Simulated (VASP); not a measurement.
GaF:

```
Ga F
1.0
     0.00000    2.57696    2.57696
     2.57696    0.00000    2.57696
     2.57696    2.57696    0.00000
Ga F
1 1
Direct
  0.25000 0.25000 0.25000
  0.00000 0.00000 0.00000
```

The cell was built by a generator and needn't be a form met in nature.

```yaml
Program: VASP 6.6.1
Task: relaxation of cell and atoms
Functional: revPBE
Potentials_or_basis: VASP PAW PBE potentials, release 64 (Ga_d, F)
Cutoff: 600 eV
k_mesh: 9 × 9 × 9
Occupations: fermi-dirac, width 0.05 eV
Spin: no spin polarisation
```

At the start: pressure 16.5 GPa; volume 17.11 Å³/atom.

Problem. How do energy, volume and symmetry change on relaxing?

Solution. Over 4 steps the energy falls by 274.6 meV/atom and the volume is 23.99 Å³/atom (+40.2 %); space group F-43m (No. 216, to 0.05 Å).

Step by step:
| step | energy change (eV) | largest force (eV/Å) | pressure (GPa) | volume (Å³) |
| --- | --- | --- | --- | --- |
| 1 | 0.0000 | 0.0000 | 16.52 | 34.23 |
| 2 | -0.5112 | 0.0000 | 3.01 | 43.73 |
| 3 | -0.5470 | 0.0000 | 0.67 | 46.94 |
| 4 | -0.5493 | 0.0000 | 0.05 | 47.98 |

Final structure:
```cif
data_structure
_symmetry_space_group_name_H-M 'P 1'
_symmetry_Int_Tables_number 1
_cell_length_a 4.0786
_cell_length_b 4.0786
_cell_length_c 4.0786
_cell_angle_alpha 60.000
_cell_angle_beta 60.000
_cell_angle_gamma 60.000
_cell_volume 47.98
loop_
_atom_site_label
_atom_site_type_symbol
_atom_site_fract_x
_atom_site_fract_y
_atom_site_fract_z
_atom_site_occupancy
Ga1 Ga 0.25000 0.25000 0.25000 1
F1 F 0.00000 0.00000 0.00000 1
```

Caveat: the volume moved by over 15 % at a fixed basis, so the end points are rough; the PAW data sets were made with another functional, which shifts forces and pressure a little.

Cost: the revPBE cell relaxation behind this (2 atoms in its input) took 1.9 min of wall time on one MPI rank of Intel Xeon Platinum 8488C (Sapphire Rapids). Command: `mpirun -np 1 vasp_std > vasp.out`. The host was shared with other jobs, which can slow a run.
